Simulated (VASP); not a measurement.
Method: TPSS meta-GGA, VASP's PBE PAW potentials (set 64) (plane waves; VASP).

VASP ran on this input.

INCAR:
```
EDIFF = 1E-7   # SCF stop (eV)
SYSTEM = Cu3Au
ENCUT = 520
LREAL = F   # projection in real space or not
SIGMA = 0.1
LASPH = T   # aspherical one-centre terms
ISMEAR = 1
NELM = 100   # most electronic steps
LWAVE = F
LCHARG = F
LMAXMIX = 6   # l cut-off of mixed one-centre charges
PREC = Accurate
LMIXTAU = T
METAGGA = TPSS
ISIF = 2   # forces and stress, cell fixed
ALGO = Normal   # blocked Davidson
```

File KPOINTS:
```
Automatic mesh
0
Gamma
8 8 8
0 0 0
```

### POSCAR
```
Cu3Au
1
    3.7388013414     0.0000000000     0.0000000000
    0.0000000000     3.7388013414     0.0000000000
    0.0000000000     0.0000000000     3.7388013414
Cu Au
3 1
Direct
  0.0000000000   0.5000000000   0.5000000000
  0.5000000000   0.0000000000   0.5000000000
  0.5000000000   0.5000000000   0.0000000000
  0.0000000000   0.0000000000   0.0000000000
```

POTCAR, in this order: Cu Au (PBE.64 set). Program: vasp_std.

Unless said otherwise, spin-orbit coupling is left out, though it shifts the bands of the heavy elements here.

### Question
Estimate the energy per atom (σ→0), band gap (on the k-mesh).

### Answer

```json
{
 "energy per atom (σ→0)": "-9.647 eV/atom",
 "band gap (on the k-mesh)": "none (metal, semimetal or under 0.01 eV)"
}
```

**OSZICAR**
```
...
DAV:  12    -0.385879160945E+02   -0.64159E-04   -0.10323E-02  1958   0.226E+00    0.128E-01
DAV:  13    -0.385876611742E+02    0.25492E-03   -0.39740E-04  2324   0.523E-01    0.829E-02
DAV:  14    -0.385875006125E+02    0.16056E-03   -0.12095E-03  2020   0.480E-01    0.453E-02
DAV:  15    -0.385876142898E+02   -0.11368E-03   -0.51529E-05  2554   0.122E-01    0.310E-02
DAV:  16    -0.385876100940E+02    0.41958E-05   -0.13208E-04  2106   0.252E-01    0.188E-03
DAV:  17    -0.385876114548E+02   -0.13608E-05   -0.28875E-06  2078   0.210E-02    0.248E-03
DAV:  18    -0.385876114418E+02    0.12927E-07   -0.12773E-07  1070   0.744E-03
   1 F= -.38587611E+02 E0= -.38587031E+02  d E =-.174231E-02
```

The compound is Cu3Au in the L1_2 structure. It was relaxed first.
